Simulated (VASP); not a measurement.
## Ga2PN: relaxation of cell and atoms with PBE

Crystal: Ga2PN.

```xyz
4
Lattice="3.1984 -1.8517 0.0000 3.1984 1.8517 0.0000 -0.0259 0.0000 6.0898" Properties=species:S:1:pos:R:3 pbc="T T T"
Ga    2.1185    0.0000    2.7756
Ga    4.2636    0.0000    0.0878
P     2.1273    0.0000    0.4882
N     4.2536    0.0000    3.8929
```

The cell was built by a generator and needn't be a form met in nature.

```
Program                : VASP 6.6.1
Task                   : relaxation of cell and atoms
Functional             : PBE
Potentials or basis    : VASP PAW PBE potentials, release 64 (Ga_d, P, N)
Cutoff                 : 520 eV
k mesh                 : 5 × 5 × 3
Occupations            : gaussian, width 0.15 eV
Spin                   : no spin polarisation
Further INCAR settings : PREC = Normal; ALGO = Fast; EDIFF = 0.0001; IBRION = 2; EDIFFG = -0.08; NSW = 24; ISIF = 3
```

| Property | Result |
| --- | --- |
| Relaxed volume | 16.05 Å³/atom |
| Relaxed cell | a = 3.550 Å, b = 3.550 Å, c = 5.883 Å, α = 89.98°, β = 89.98°, γ = 60.00° |
| Space group after relaxing (to 0.05 Å) | P3m1 (No. 156) |
| Energy gained by relaxing | 596.3 meV/atom |
| Ionic steps | 14 |
| Pressure after relaxing | 0.5 GPa |
| Largest force after relaxing | 0.067 eV/Å |
| Band gap on the k mesh | none (metal or under the smearing width) |

Forces in eV/Å, atoms in the order of the input:
```
Ga  -0.001  0.000 -0.040
Ga   0.002  0.000  0.002
P    0.001  0.000 -0.029
N   -0.002  0.000  0.067
```

Stress tensor (GPa, compression positive):
```
 0.61  0.00 -0.01
 0.00  0.61  0.00
-0.01  0.00  0.18
```

Step by step:
```csv
step,energy change (eV),largest force (eV/Å),pressure (GPa),volume (Å³)
1,0.0000,4.8899,-1.24,72.14
2,-1.6881,2.2849,-4.38,70.54
3,-1.9051,0.7204,-3.74,69.52
4,-2.2503,0.9850,0.53,64.55
5,-2.2521,1.0700,1.75,64.21
6,-2.3485,0.5865,-1.32,65.57
7,-2.3543,0.6351,-1.99,66.01
8,-2.3835,0.2352,0.41,64.23
9,-2.3846,0.1707,-0.57,64.49
10,-2.3844,0.2255,1.02,64.40
11,-2.3845,0.1687,-0.54,64.46
12,-2.3848,0.0643,1.98,64.09
13,-2.3853,0.1083,0.13,64.25
14,-2.3853,0.0674,0.47,64.21
```

Final structure:
```xyz
4
Lattice="3.0744 -1.7752 0.0074 3.0744 1.7752 0.0074 -0.0124 0.0000 5.8831" Properties=species:S:1:pos:R:3 pbc="T T T"
Ga    2.0445    0.0000    3.0489
Ga    4.0863    0.0000    5.5818
P     2.0468    0.0000    0.6765
N     4.0927    0.0000    3.6041
```

Levels at points of the mesh, in eV from the Fermi level:
| k point | band 15 | band 16 | band 17 | band 18 | band 19 | band 20 | band 21 | band 22 |
| --- | --- | --- | --- | --- | --- | --- | --- | --- |
| (0.00, 0.00, 0.00) | -2.81 | -1.61 | -1.32 | -0.04 | -0.04 | 3.49 | 4.72 | 4.73 |

Run time: 58 s on 2 MPI ranks on Intel(R) Xeon(R) Platinum 8375C CPU @ 2.90GHz (Ice Lake), on a shared host, peak memory 0.18 GiB a rank.

Caveat: the k mesh is coarse (spacing up to 0.39 Å⁻¹), so the values aren't converged; the relaxation stopped at a loose force limit of 0.08 eV/Å, so its end isn't a converged minimum.
